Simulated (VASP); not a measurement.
Given:

```
CELL_PARAMETERS angstrom
     -2.51317     2.51317     2.51317
      2.51317    -2.51317     2.51317
      2.51317     2.51317    -2.51317
ATOMIC_POSITIONS crystal
  Ba 0.00000 0.00000 0.00000
```

Level of theory: PBE GGA, VASP's PBE PAW potentials (set 64) (plane waves; VASP). Run with 480 eV cut-off, 10×10×10 Γ-centred mesh, first-order Methfessel-Paxton smearing of 0.10 eV, potentials Ba_sv.

Unless said otherwise, spin-orbit coupling is left out, though it shifts the bands of the heavy elements here.

Each row applies one change to this cell, which was relaxed at other settings and keeps the small stress of the first row; at a fixed cut-off the stress holds a Pulay part, so it need not integrate to ΔE exactly. Stress is in GPa, positive when the cell is compressed.

```tsv
change	ΔE (meV/atom)	σxx	σyy	σzz	largest shear component, with its sign (GPa)	largest force (eV/Å)
none	0.0	0.03	0.03	0.03	0.00	0.000
biaxial strain of +4.0 % in the yz plane	[?]	[?]	[?]	[?]	[?]	[?]
isotropic strain of +2.0 %	5.0	-0.46	-0.46	-0.46	0.00	0.000
isotropic strain of +0.5 %	0.1	-0.10	-0.10	-0.10	0.00	0.000
uniaxial strain of -4.0 % along z	[?]	[?]	[?]	[?]	[?]	[?]
biaxial strain of -4.0 % in the xz plane	13.9	0.90	0.71	0.90	0.00	0.000
```

Task: What belongs in the gaps?

Result: 
- uniaxial strain of -4.0 % along z, ΔE (meV/atom): 4.7
- uniaxial strain of -4.0 % along z, σxx: 0.33
- uniaxial strain of -4.0 % along z, σyy: 0.33
- uniaxial strain of -4.0 % along z, σzz: 0.56
- uniaxial strain of -4.0 % along z, largest shear component, with its sign (GPa): 0.00
- uniaxial strain of -4.0 % along z, largest force (eV/Å): 0.000
- biaxial strain of +4.0 % in the yz plane, ΔE (meV/atom): 10.3
- biaxial strain of +4.0 % in the yz plane, σxx: -0.46
- biaxial strain of +4.0 % in the yz plane, σyy: -0.65
- biaxial strain of +4.0 % in the yz plane, σzz: -0.65
- biaxial strain of +4.0 % in the yz plane, largest shear component, with its sign (GPa): 0.00
- biaxial strain of +4.0 % in the yz plane, largest force (eV/Å): 0.000

Failed runs are left out, and for metals the shear rows, which the mesh's noise covers.

The compound is Ba in the bcc structure.
